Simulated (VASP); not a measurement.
# Si12O23 (a cell with a defect) in VASP: single point with PBE

Aim: the single point of Si12O23 (a cell with a defect) with PBE.

Everything below comes from runs of VASP 6.6.1. Logs are shortened: lines on timing, memory, paths and dates and some standing lists are left out, and cuts for length are marked.

## Step 1: The cell of the first run

The cell holds a defect, 35 atoms: a = 7.309 Å, b = 7.309 Å, c = 8.514 Å, α = 90.00°, β = 90.00°, γ = 84.53°.

## Step 2: Single point, PBE

INCAR reads:

```
  PREC = Accurate
  ENCUT = 520
  EDIFF = 1E-6
  ISMEAR = 0
  SIGMA = 0.01
  LREAL = Auto
  LASPH = T
  NELM = 80
  ALGO = Normal
  ISIF = 2
  LWAVE = F
  LCHARG = F
  GGA = PE
  NBANDS = 116
  LUSENCCL = F
```

KPOINTS reads:

```
regular mesh
0
Gamma
  2 2 2
```

POSCAR reads:

```
Si12O23
1.0
   -4.9158000000      0.0000000000     -5.4091000000
    4.9158000000      0.0000000000     -5.4091000000
    0.0000000000     -8.5144153598      0.0000000000
Si O
12 23
Direct
    0.5643993440      0.0918365173      0.0001548333
    0.0699060263      0.5951988283     -0.0055112706
    0.8130265218      0.8486220033      0.4993731772
    0.3319125652      0.3515134440      0.4956974246
    0.7505589372      0.5542995245      0.7495391297
    0.2984557550      0.0449969826      0.7311859006
    0.0634619900      0.2805749159      0.2321808874
    0.5480742244      0.7782326147      0.2336159038
    0.8682377097      0.1228751740      0.7680938233
    0.4098795102      0.6209529046      0.7680423700
    0.1375696098      0.8583200316      0.2696108261
    0.6453201979      0.3639729652      0.2616227770
    0.0853322974      0.0579503641      0.7871134951
    0.8528996300      0.2730626959      0.2914446888
    0.3435976947      0.7614164291      0.3040819378
    0.7771013757      0.0095681209      0.6292701455
    0.3092569569      0.5019437023      0.6352453553
    0.0380106609      0.7490685176      0.1324870311
    0.5368923963      0.2511950831      0.1324706577
    0.7825638691      0.6511798705      0.5786326803
    0.3109235074      0.1465386117      0.5630274941
    0.0649260719      0.3876376862      0.0649553344
    0.5306500927      0.8903830878      0.0686643197
    0.7742092926      0.0810663792      0.9355423867
    0.2765470319      0.6073276809      0.9226286639
    0.0211772974      0.8494506024      0.4315941436
    0.5373141806      0.3585328843      0.4263677971
    0.3874753597      0.8352091346      0.7096056266
    0.8223095796      0.3382189630      0.7257595063
    0.6491193897      0.5743236321      0.1989955756
    0.1538215514      0.0697683078      0.2129961536
    0.4169958658      0.1477175203      0.8613167569
    0.8962373831      0.6365032475      0.8735478133
    0.6666961037      0.8890969678      0.3566778707
    0.1751900200      0.3923946052      0.3610687836
```

Potentials or basis: VASP PAW PBE potentials, release 64 (Si, O).

Run with:

```sh
> cat potpaw_PBE.64/Si/POTCAR potpaw_PBE.64/O/POTCAR > POTCAR
> mpirun -np 1 vasp_std > vasp.out
```

OUTCAR:

```text
PREC = Accurate
   ENCUT = 520
   EDIFF = 1E-6
   ISMEAR = 0
   LREAL = Auto
   LASPH = T
   NELM = 80
   ISIF = 2
   GGA = PE

 ion  position               nearest neighbor table
   1  0.564  0.092  0.000-  19 1.62  24 1.62  23 1.62  32 1.63   9 3.00   6 3.04   8 3.04  12 3.08

   2  0.070  0.595  0.994-  18 1.63  22 1.64  25 1.64  33 1.64   7 3.07  11 3.10
   3  0.813  0.849  0.499-  16 1.62  34 1.63  20 1.63  26 1.63   8 3.05  11 3.08   5 3.09   9 3.09

   4  0.332  0.352  0.496-  17 1.62  27 1.62  21 1.62  35 1.63   6 3.03  12 3.04   7 3.06  10 3.13

   5  0.751  0.554  0.750-  29 1.63  20 1.64  33 1.65  10 2.50   3 3.09
   6  0.298  0.045  0.731-  28 1.62  21 1.62  13 1.62  32 1.63   4 3.03   1 3.04  10 3.14
   7  0.063  0.281  0.232-  22 1.63  14 1.63  31 1.63  35 1.63   4 3.06   2 3.07  12 3.07  11 3.10

   8  0.548  0.778  0.234-  34 1.62  23 1.63  30 1.63  15 1.63  11 3.02   1 3.04  12 3.05   3 3.05

   9  0.868  0.123  0.768-  29 1.62  13 1.62  16 1.62  24 1.62   1 3.00   3 3.09
  10  0.410  0.621  0.768-  28 1.64  17 1.64  25 1.65   5 2.50   4 3.13   6 3.14
  11  0.138  0.858  0.270-  26 1.63  18 1.63  15 1.63  31 1.63   8 3.02   3 3.08   7 3.10   2 3.10
[... 24 lines left out ...]
  34  0.667  0.889  0.357-   8 1.62   3 1.63
  35  0.175  0.392  0.361-   4 1.63   7 1.63

  LATTYP: Found a base centered orthorhombic cell.
 ALAT       =     9.8316000000
 B/A-ratio  =     1.1003498922
 C/A-ratio  =     0.8660254038

  Lattice vectors:

 A1 = (  -4.9158000000,   0.0000000000,   5.4091000000)
 A2 = (  -4.9158000000,   0.0000000000,  -5.4091000000)
 A3 = (   0.0000000000,  -8.5144153598,   0.0000000000)

Analysis of symmetry for initial positions (statically):
=====================================================================
 Subroutine PRICEL returns:
 Original cell was already a primitive cell.

 Routine SETGRP: Setting up the symmetry group for a
 base centered orthorhombic supercell.

 Subroutine GETGRP returns: Found  1 space group operations
 (whereof  1 operations were pure point group operations)
 out of a pool of  8 trial point group operations.

The static configuration has the point symmetry C_1 .

Analysis of symmetry for dynamics (positions and initial velocities):
=====================================================================
 Subroutine PRICEL returns:
 Original cell was already a primitive cell.

 Routine SETGRP: Setting up the symmetry group for a
 base centered orthorhombic supercell.

 Subroutine GETGRP returns: Found  1 space group operations
 (whereof  1 operations were pure point group operations)
 out of a pool of  8 trial point group operations.
[... 157 lines left out ...]
   ISYM   =      2    0-nonsym 1-usesym 2-fastsym
   POTIM  = 0.5000    time-step for ionic-motion
   TEBEG  =    0.0;   TEEND  =   0.0 temperature during run
   PSTRESS=    0.0 pullay stress
   NELECT =     186.0000    total number of electrons
   NUPDOWN=      -1.0000    fix difference up-down
   EMIN   =  10.00;   EMAX   =-10.00  energy-range for DOS
   EFERMI =   0.00;   METHOD = LEGACY
   ISMEAR =     0;   SIGMA  =   0.01  broadening in eV -4-tet -1-fermi 0-gaus
   EFERMI_NEDOS =   21; number of points for ismear=-14 and -15
   IALGO  =     38    algorithm
   IMIX   =      4    mixing-type and parameters
     AMIX     =   0.40;   BMIX     =  1.00
     AMIX_MAG =   1.60;   BMIX_MAG =  1.00
  volume/ion in A,a.u.               =      12.94        87.30
  Fermi-wavevector in a.u.,A,eV,Ry     =   1.216964  2.299729 20.150253  1.481002
  Thomas-Fermi vector in A             =   2.352300
   LORBIT       =      0    0 simple, 1 ext, 2 COOP (PROOUT), +10 PAW based schemes
   GGA     = PE    functional components
   LHFCALC =     F    Hartree Fock is set to
   AEXX    =    0.0000 exact exchange contribution
   IVDW    =     0    specifies the selected vdW correction
   LEPSILON=     F    determine dielectric tensor
   LRPA    =     F    only Hartree local field effects (RPA)
 non-spin polarized calculation
 Gauss-broadening in eV      SIGMA  =   0.01
  energy-cutoff  :      520.00
  volume of cell :      452.80
 maximum number of plane-waves:     12221
   NGX = 27   NGY = 27   NGZ = 31

 number of electron     185.9999952 magnetization

 Free energy of the ion-electron system (eV)
  ---------------------------------------------------
  ext. energy  EPLUGINS =         0.00000000
  ---------------------------------------------------
  free energy    TOTEN  =      -274.12625470 eV

  energy without entropy =     -274.12625470  energy(sigma->0) =     -274.12625470

 E-fermi :   1.6254     XC(G=0):  -9.1446

 val. band max:        1.5706430931   @ k =   0.5000   0.0000   0.5000
 cond. band min:       7.1132997733   @ k =   0.5000   0.0000   0.0000
 fundamental gap:      5.5426566802
 Fermi energy:         1.6253916966

 k-point     1 :       0.0000    0.0000    0.0000
  band No.  band energies     occupation
      1     -18.2685      2.00000
      2     -17.7641      2.00000
      3     -17.7215      2.00000
      4     -17.6338      2.00000
      5     -17.3350      2.00000
      6     -17.3260      2.00000
[... 853 lines left out ...]
    104      10.3160      0.00000
    105      10.3636      0.00000
 [bands above 105 left out]

------------------------ aborting loop because EDIFF is reached ----------------------------------------

  FORCE on cell =-STRESS in cart. coord.  units (eV):
  Direction    XX          YY          ZZ          XY          YZ          ZX
  --------------------------------------------------------------------------------------
  -------------------------------------------------------------------------------------
  Total        1.4847722      7.1411051      4.5034327     -1.5104038     -1.5366490     -3.9594036
  in kB        5.2537134     25.2680636     15.9349320     -5.3444080     -5.4372739    -14.0099412
  external PRESSURE =      15.4855697 kB  Pullay stress =       0.0000000 kB

 VOLUME and BASIS-vectors are now :
 -----------------------------------------------------------------------------
  energy-cutoff  :      520.00
  volume of cell :      452.80
      direct lattice vectors                 reciprocal lattice vectors
    -4.915800000  0.000000000 -5.409100000    -0.101712844 -0.000000000 -0.092436819
     4.915800000  0.000000000 -5.409100000     0.101712844  0.000000000 -0.092436819
     0.000000000 -8.514415360  0.000000000     0.000000000 -0.117447876 -0.000000000

 POSITION                                       TOTAL-FORCE (eV/Angst)
 -----------------------------------------------------------------------------------
     -2.32302     -0.00132     -3.54965         0.017204     -0.002886      0.005709
      2.58223     -8.46749     -3.59762         0.017200      0.008697      0.002428
      0.17498     -4.25187     -8.98802         0.012432     -0.005641     -0.017745
      0.09635     -4.22057     -3.69672         0.009509     -0.005237      0.003949
     -0.96477     -6.38189     -7.05811         0.019696      0.006404      0.041178
     -1.24595     -6.22562     -1.85777         0.002171      0.014430      0.017514
[... 27 lines left out ...]
      1.09328     -3.03690     -8.41544        -0.006553      0.000800      0.003273
      1.06773     -3.07429     -3.07012        -0.007698      0.005142      0.005291
 -----------------------------------------------------------------------------------
    total drift:                                0.008738     -0.022822     -0.001106

  FREE ENERGIE OF THE ION-ELECTRON SYSTEM (eV)
  ---------------------------------------------------
  free  energy   TOTEN  =      -274.1262547037 eV

  energy  without entropy=     -274.1262547037  energy(sigma->0) =     -274.12625470
```

OSZICAR:

```text
N       E                     dE             d eps       ncg     rms          rms(c)
DAV:   1     0.120885419507E+04    0.12089E+04   -0.97974E+04  1880   0.148E+03
DAV:   2    -0.212610799357E+03   -0.14215E+04   -0.13898E+04  2236   0.341E+02
DAV:   3    -0.308711983107E+03   -0.96101E+02   -0.95697E+02  2216   0.956E+01
DAV:   4    -0.310195203328E+03   -0.14832E+01   -0.14788E+01  2264   0.126E+01
DAV:   5    -0.310226672790E+03   -0.31469E-01   -0.31433E-01  2216   0.174E+00    0.485E+01
DAV:   6    -0.273926835295E+03    0.36300E+02   -0.16044E+02  2104   0.357E+01    0.227E+01
DAV:   7    -0.274064888048E+03   -0.13805E+00   -0.42055E+00  2240   0.564E+00    0.855E+00
DAV:   8    -0.274073386702E+03   -0.84987E-02   -0.21597E-01  2248   0.191E+00    0.335E+00
DAV:   9    -0.274119445800E+03   -0.46059E-01   -0.93221E-02  2128   0.125E+00    0.582E-01
DAV:  10    -0.274123981705E+03   -0.45359E-02   -0.61757E-03  2232   0.253E-01    0.321E-01
DAV:  11    -0.274126039128E+03   -0.20574E-02   -0.20374E-03  2152   0.197E-01    0.695E-02
DAV:  12    -0.274126199946E+03   -0.16082E-03   -0.25776E-04  2240   0.625E-02    0.263E-02
DAV:  13    -0.274126245462E+03   -0.45516E-04   -0.12752E-04  2136   0.434E-02    0.178E-02
DAV:  14    -0.274126251792E+03   -0.63304E-05   -0.18085E-05  2336   0.208E-02    0.112E-02
DAV:  15    -0.274126254320E+03   -0.25274E-05   -0.78983E-06  1928   0.972E-03    0.329E-03
DAV:  16    -0.274126254704E+03   -0.38417E-06   -0.59586E-07  1520   0.379E-03
   1 F= -.27412625E+03 E0= -.27412625E+03  d E =-.888760E-16
```

stdout:

```text
Offloading initialized ...    1 GPUs detected
 POSCAR found type information on POSCAR SiO
 POSCAR found :  2 types and      35 ions
 scaLAPACK will be used selectively (only on CPU)
 LDA part: xc-table for (Slater+PW92), standard interpolation
 POSCAR, INCAR and KPOINTS ok, starting setup
 FFT: planning ... GRIDC
 FFT: planning ... GRID_SOFT
 FFT: planning ... GRID
 WAVECAR not read
 entering main loop
```

It took 2.2 min on 1 × NVIDIA H100 80GB with 1 thread of AMD EPYC 7R13 (Zen 3), shared host; peak memory 1.5 GiB.

Results:

```yaml
Free_energy: -274.1263 eV
Pressure: 1.5 GPa
Largest_force: 0.051 eV/Å
Band_gap_on_the_k_mesh: 5.54 eV
```

Forces on the atoms (eV/Å):
```
Si   0.017 -0.003  0.006
Si   0.017  0.009  0.002
Si   0.012 -0.006 -0.018
Si   0.010 -0.005  0.004
Si   0.020  0.006  0.041
Si   0.002  0.014  0.018
Si  -0.021  0.014  0.003
Si  -0.006  0.013 -0.004
Si  -0.009  0.000 -0.023
Si  -0.036 -0.004 -0.036
Si   0.001 -0.018  0.003
Si  -0.017 -0.019  0.000
O    0.007  0.010  0.002
O    0.003  0.009  0.000
O    0.001  0.006 -0.002
O   -0.015  0.003  0.002
O   -0.001 -0.009 -0.004
O   -0.009 -0.005 -0.006
O   -0.013 -0.002 -0.006
O    0.008 -0.005 -0.006
O    0.008  0.004 -0.008
O    0.011  0.000 -0.006
O    0.004 -0.002 -0.002
O    0.002  0.005 -0.003
O    0.002  0.002  0.011
O    0.010 -0.001  0.008
O    0.007  0.009  0.000
O    0.021 -0.013 -0.005
O   -0.011 -0.016  0.008
O    0.000 -0.005  0.002
O   -0.002 -0.011  0.005
O    0.000  0.005  0.004
O   -0.010  0.005  0.002
O   -0.007  0.001  0.003
O   -0.008  0.005  0.005
```

Caveat: the k points lie up to 0.43 Å⁻¹ apart.
